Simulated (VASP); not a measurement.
# ReC3 (Fm-3m) in VASP: further runs, part 3 of 3

VASP 6.6.1. The steps go on from the part before.

**6. Relaxation of cell and atoms, PBE (species swapped into the GaPd3 type (Fm-3m, No. 225))**

INCAR reads:

```
SYSTEM = ReC3
ALGO = Normal
EDIFF = 1E-6
EDIFFG = -0.04
ENCUT = 600
GGA = PE
IBRION = 2
ISIF = 3
ISMEAR = 0
LASPH = .True.
LCHARG = .False.
LREAL = .False.
LWAVE = .False.
NELM = 60
NSW = 90
PREC = Accurate
SIGMA = 0.1
```

KPOINTS reads:

```
k-points
0
Gamma
  6 6 6
  0 0 0
```

POSCAR reads:

```
ReC3
1.0
    0.0000000000      2.9572130000      2.9572130000
    2.9572130000      0.0000000000      2.9572130000
    2.9572130000      2.9572130000      0.0000000000
Re C
1 3
Direct
    0.0000000000      0.0000000000      0.0000000000
    0.2500000000      0.2500000000      0.2500000000
    0.7500000000      0.7500000000      0.7500000000
    0.5000000000      0.5000000000      0.5000000000
```

Potentials or basis: VASP PAW PBE potentials, release 64 (Re, C).

Run with:

```console
$ cat potpaw_PBE.64/Re/POTCAR potpaw_PBE.64/C/POTCAR > POTCAR
$ mpirun -np 1 vasp_std > vasp.out
```

OUTCAR:

```text
SYSTEM = ReC3
   EDIFF = 1E-6
   EDIFFG = -0.04
   ENCUT = 600
   GGA = PE
   IBRION = 2
   ISIF = 3
   ISMEAR = 0
   LASPH = .True.
   LREAL = .False.
   NELM = 60
   NSW = 90
   PREC = Accurate

 ion  position               nearest neighbor table
   1  0.000  0.000  0.000-   2 2.56   3 2.56   3 2.56   3 2.56   3 2.56   2 2.56   2 2.56   2 2.56

   2  0.250  0.250  0.250-   1 2.56   1 2.56   1 2.56   1 2.56
   3  0.750  0.750  0.750-   1 2.56   1 2.56   1 2.56   1 2.56
   4  0.500  0.500  0.500-

  LATTYP: Found a face centered cubic cell.
 ALAT       =     5.9144260000

  Lattice vectors:

 A1 = (   0.0000000000,   2.9572130000,   2.9572130000)
 A2 = (   2.9572130000,   0.0000000000,   2.9572130000)
 A3 = (   2.9572130000,   2.9572130000,   0.0000000000)

Analysis of symmetry for initial positions (statically):
=====================================================================
 Subroutine PRICEL returns:
 Original cell was already a primitive cell.

 Routine SETGRP: Setting up the symmetry group for a
 face centered cubic supercell.

 Subroutine GETGRP returns: Found 48 space group operations
 (whereof 48 operations were pure point group operations)
 out of a pool of 48 trial point group operations.

The static configuration has the point symmetry O_h .

Analysis of symmetry for dynamics (positions and initial velocities):
=====================================================================
 Subroutine PRICEL returns:
 Original cell was already a primitive cell.

 Routine SETGRP: Setting up the symmetry group for a
 face centered cubic supercell.

 Subroutine GETGRP returns: Found 48 space group operations
 (whereof 48 operations were pure point group operations)
 out of a pool of 48 trial point group operations.

The dynamic configuration has the point symmetry O_h .

 Subroutine INISYM returns: Found 48 space group operations
 (whereof 48 operations are pure point group operations),
 and found     1 'primitive' translations

----------------------------------------------------------------------------------------

                                     Primitive cell

  volume of cell :      51.7223

  direct lattice vectors                    reciprocal lattice vectors
     0.000000000  2.957213000  2.957213000    -0.169078115  0.169078115  0.169078115
     2.957213000  0.000000000  2.957213000     0.169078115 -0.169078115  0.169078115
     2.957213000  2.957213000  0.000000000     0.169078115  0.169078115 -0.169078115

  length of vectors
     4.182130731  4.182130731  4.182130731     0.292851886  0.292851886  0.292851886

  position of ions in fractional coordinates (direct lattice)
     0.000000000  0.000000000  0.000000000
     0.250000000  0.250000000  0.250000000
     0.750000000  0.750000000  0.750000000
     0.500000000  0.500000000  0.500000000

  ion indices of the primitive-cell ions
   primitive index   ion index
                 1           1
                 2           2
                 3           3
                 4           4

----------------------------------------------------------------------------------------

 KPOINTS: k-points

Automatic generation of k-mesh.
 Grid dimensions read from file:
 generate k-points for:    6    6    6

 Generating k-lattice:

  Cartesian coordinates                     Fractional coordinates (reciprocal lattice)
    -0.028179686  0.028179686  0.028179686     0.166666667  0.000000000  0.000000000
     0.028179686 -0.028179686  0.028179686     0.000000000  0.166666667  0.000000000
     0.028179686  0.028179686 -0.028179686     0.000000000  0.000000000  0.166666667

  Length of vectors
     0.048808648  0.048808648  0.048808648

  Shift w.r.t. Gamma in fractional coordinates (k-lattice)
     0.000000000  0.000000000  0.000000000

 Subroutine IBZKPT returns following result:
 ===========================================

 Found     16 irreducible k-points:

 Following reciprocal coordinates:
            Coordinates               Weight
  0.000000  0.000000  0.000000      1.000000
  0.166667  0.000000  0.000000      8.000000
  0.333333  0.000000  0.000000      8.000000
  0.500000  0.000000  0.000000      4.000000
  0.166667  0.166667  0.000000      6.000000
  0.333333  0.166667  0.000000     24.000000
[... 8 lines left out ...]
 -0.333333  0.333333  0.166667     24.000000
 -0.333333  0.500000  0.166667     12.000000
   k-points           NKPTS =     16   k-points in BZ     NKDIM =     16   number of bands    NBANDS=     13
   number of dos      NEDOS =    301   number of ions     NIONS =      4
   total plane-waves  NPLWV =  46656
   dimension x,y,z NGX =    36 NGY =   36 NGZ =   36
   dimension x,y,z NGXF=    72 NGYF=   72 NGZF=   72
   ions per type =               1   3
   NGX,Y,Z   is equivalent  to a cutoff of  14.31, 14.31, 14.31 a.u.
   NGXF,Y,Z  is equivalent  to a cutoff of  28.62, 28.62, 28.62 a.u.
 SYSTEM =  ReC3
   PREC   = accura    normal or accurate (medium, high low for compatibility)
   ISTART =      0    job   : 0-new  1-cont  2-samecut
   ICHARG =      2    charge: 1-file 2-atom 10-const
   ISPIN  =      1    spin polarized calculation?
   LNONCOLLINEAR =      F non collinear calculations
   LSORBIT =      F    spin-orbit coupling
   LASPH  =      T    aspherical Exc in radial PAW
   ENCUT  =  600.0 eV  44.10 Ry    6.64 a.u.   8.35  8.35  8.35*2*pi/ulx,y,z
   NELM   =     60;   NELMIN=  2; NELMDL= -5     # of ELM steps
   EDIFF  = 0.1E-05   stopping-criterion for ELM
   LREAL  =      F    real-space projection
   EDIFFG = -.4E-01   stopping-criterion for IOM
   NSW    =     90    number of steps for IOM
   IBRION =      2    ionic relax: 0-MD 1-quasi-New 2-CG
   NFREE  =      1    steps in history (QN), initial steepest desc. (CG)
   ISIF   =      3    stress and relaxation
   ISYM   =      2    0-nonsym 1-usesym 2-fastsym
   POTIM  = 0.5000    time-step for ionic-motion
   TEBEG  =    0.0;   TEEND  =   0.0 temperature during run
   PSTRESS=    0.0 pullay stress
   NELECT =      19.0000    total number of electrons
   NUPDOWN=      -1.0000    fix difference up-down
   EMIN   =  10.00;   EMAX   =-10.00  energy-range for DOS
   EFERMI =   0.00;   METHOD = LEGACY
   ISMEAR =     0;   SIGMA  =   0.10  broadening in eV -4-tet -1-fermi 0-gaus
   EFERMI_NEDOS =   21; number of points for ismear=-14 and -15
   IALGO  =     38    algorithm
   IMIX   =      4    mixing-type and parameters
     AMIX     =   0.40;   BMIX     =  1.00
     AMIX_MAG =   1.60;   BMIX_MAG =  1.00
  volume/ion in A,a.u.               =      12.93        87.26
  Fermi-wavevector in a.u.,A,eV,Ry     =   1.172466  2.215639 18.703595  1.374675
  Thomas-Fermi vector in A             =   2.308894
   LORBIT       =      0    0 simple, 1 ext, 2 COOP (PROOUT), +10 PAW based schemes
   GGA     = PE    functional components
   LHFCALC =     F    Hartree Fock is set to
   AEXX    =    0.0000 exact exchange contribution
   IVDW    =     0    specifies the selected vdW correction
   LEPSILON=     F    determine dielectric tensor
   LRPA    =     F    only Hartree local field effects (RPA)
 conjugate gradient relaxation of ions
 non-spin polarized calculation
 Gauss-broadening in eV      SIGMA  =   0.10
  energy-cutoff  :      600.00
  volume of cell :       51.72
 maximum number of plane-waves:      1759
 NGX is ok and might be reduce to    36
   NGX = 17   NGY = 17   NGZ = 17

--------------------------------------- Ionic step        1  -------------------------------------------

 number of electron      19.0000000 magnetization

 Free energy of the ion-electron system (eV)
  ---------------------------------------------------
  ext. energy  EPLUGINS =         0.00000000
  ---------------------------------------------------
  free energy    TOTEN  =       -25.24302675 eV

  energy without entropy =      -25.22579707  energy(sigma->0) =      -25.23441191

 E-fermi :   3.7352     XC(G=0): -11.3474

 val. band max:        3.7341101940   @ k =   0.3333   0.1667   0.0000
 cond. band min:       3.9287008543   @ k =  -0.1667   0.1667   0.0000
 fundamental gap:      0.1945906603
 Fermi energy:         3.7352246098

 k-point     1 :       0.0000    0.0000    0.0000
  band No.  band energies     occupation
      1      -9.2064      2.00000
      2      -3.2944      2.00000
      3      -2.1029      2.00000
      4      -0.1270      2.00000
      5      -0.1270      2.00000
      6      -0.1270      2.00000
      7       2.5730      2.00000
      8       2.5730      2.00000
      9       2.5730      2.00000
     10       3.0707      2.00000
     11       3.0707      2.00000
     12       5.7256      0.00000
[... 613 lines left out ...]
  energy  without entropy=      -28.6797913639  energy(sigma->0) =      -28.68819064

--------------------------------------- Ionic step        4  -------------------------------------------

 number of electron      19.0000000 magnetization

 Free energy of the ion-electron system (eV)
  ---------------------------------------------------
  ext. energy  EPLUGINS =         0.00000000
  ---------------------------------------------------
  free energy    TOTEN  =       -28.69916172 eV

  energy without entropy =      -28.68202907  energy(sigma->0) =      -28.69059539

 E-fermi :   8.0936     XC(G=0): -13.2693

 val. band max:        8.0356539508   @ k =  -0.3333   0.3333   0.0000
 cond. band min:       8.1219818851   @ k =  -0.3333   0.1667   0.0000
 fundamental gap:      0.0863279343
 Fermi energy:         8.0935597230

 k-point     1 :       0.0000    0.0000    0.0000
  band No.  band energies     occupation
      1      -8.5500      2.00000
      2       1.3155      2.00000
      3       1.6018      2.00000
      4       1.6018      2.00000
      5       1.6018      2.00000
      6       3.7131      2.00000
      7       5.5453      2.00000
      8       5.5453      2.00000
      9       5.5453      2.00000
     10       6.5081      2.00000
     11       6.5081      2.00000
     12      10.8634      0.00000
[... 270 lines left out ...]
  FREE ENERGIE OF THE ION-ELECTRON SYSTEM (eV)
  ---------------------------------------------------
  free  energy   TOTEN  =       -28.6991617212 eV

  energy  without entropy=      -28.6820290660  energy(sigma->0) =      -28.69059539

 reached required accuracy - stopping structural energy minimisation
```

It took 57 s on 1 thread of Intel Xeon Platinum 8488C (Sapphire Rapids), shared host; peak memory 0.22 GiB.

What came out:

```
Free energy                            : -28.6992 eV
Relaxed volume                         : 8.78 Å³/atom
Relaxed cell                           : a = 3.675 Å, b = 3.675 Å, c = 3.675 Å, α = 60.00°, β = 60.00°, γ = 60.00°
Space group after relaxing (to 0.05 Å) : Fm-3m (No. 225)
Energy gained by relaxing              : 864.0 meV/atom
Ionic steps                            : 4
Pressure after relaxing                : -0.3 GPa
Band gap on the k mesh                 : none (metal or under the smearing width)
```

Step by step:
| step | energy change (eV) | largest force (eV/Å) | pressure (GPa) | volume (Å³) |
| --- | --- | --- | --- | --- |
| 1 | 0.0000 | 0.0000 | -46.33 | 51.72 |
| 2 | -1.8949 | 0.0000 | 90.38 | 28.48 |
| 3 | -3.4536 | 0.0000 | -2.56 | 35.39 |
| 4 | -3.4561 | 0.0000 | -0.33 | 35.11 |

Final structure:
```xyz
4
Lattice="0.0000 2.5989 2.5989 2.5989 0.0000 2.5989 2.5989 2.5989 0.0000" Properties=species:S:1:pos:R:3 pbc="T T T"
Re    5.1978    2.5989    2.5989
C     1.2994    1.2994    1.2994
C     3.8983    3.8983    3.8983
C     2.5989    2.5989    2.5989
```

Levels at points of the mesh, in eV from the Fermi level:
| k point | band 5 | band 6 | band 7 | band 8 | band 9 | band 10 | band 11 | band 12 | band 13 |
| --- | --- | --- | --- | --- | --- | --- | --- | --- | --- |
| (0.00, 0.00, 0.00) | -6.49 | -4.38 | -2.55 | -2.55 | -2.55 | -1.59 | -1.59 | 2.77 | 2.77 |
| (0.50, 0.00, 0.00) | -6.77 | -3.57 | -1.88 | -1.88 | -1.58 | -1.58 | 1.83 | 3.42 | 3.47 |
| (0.50, 0.50, 0.00) | -6.14 | -3.25 | -2.36 | -2.36 | -0.51 | 1.05 | 2.20 | 2.66 | 3.81 |

Caveat: the volume moved by over 15 % at a fixed basis, so the end points are rough. The run has no spin-orbit coupling, so splittings on Re are missing.

**7. Summary**

| task | cell | k mesh | cutoff (eV) | gap on the mesh (eV) | pressure (GPa) |
| --- | --- | --- | --- | --- | --- |
| single point | species swapped into the GaPd3 type (Fm-3m, No. 225) | 16 × 16 × 16 | 520 | none | 1.6 |
| relaxation of cell and atoms | relaxed from: species swapped into the GaPd3 type (Fm-3m, No. 225) | 16 × 16 × 16 | 600 | none | -0.2 |
| single point | species swapped into the GaPd3 type (Fm-3m, No. 225) | 6 × 6 × 6 | 520 | none | 1.3 |
| relaxation of cell and atoms | relaxed from: species swapped into the GaPd3 type (Fm-3m, No. 225) | 6 × 6 × 6 | 600 | none | -0.3 |

Alike in all rows: level PBE; potentials or basis VASP PAW PBE potentials, release 64 (Re, C); no spin polarisation; smearing gaussian 0.1 eV.

Caveats: the relaxation stopped at its first step, so nothing moved (some runs); the volume moved by over 15 % at a fixed basis, so the end points are rough (some runs).

Absolute energies hang on the potentials; compare differences alone.
